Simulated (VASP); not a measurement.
Data:

```
K2S
1.0
    0.00000     3.68948     3.68948
    3.68948     0.00000     3.68948
    3.68948     3.68948     0.00000
K S
2 1
Direct
  0.25000   0.25000   0.25000
  0.75000   0.75000   0.75000
  0.00000   0.00000   0.00000
```

Computed with SCAN meta-GGA, VASP's PBE PAW potentials (set 64) (plane waves; VASP 6.6.1). Run with 520 eV cut-off, 6×6×6 Γ-centred mesh, tetrahedra with Blöchl corrections, potentials K_sv S.

Problem. Give the energies of bands 10 to 15 at the high-symmetry points, in eV from the valence-band maximum.

Solution. 
```csv
band,Γ,X,U,L,W
10,-0.20,-0.72,-0.53,-0.61,-0.37
11,-0.20,0.00,-0.20,-0.07,-0.37
12,-0.20,0.00,-0.01,-0.07,-0.02
13,2.74,3.67,3.90,4.92,3.88
14,5.95,5.90,6.05,5.63,6.36
15,5.95,7.19,6.90,6.25,6.36
```

The gap is indirect, 2.74 eV, from the valence maximum at X to the conduction minimum at Γ.

The compound is K2S in the antifluorite structure. It was relaxed first.
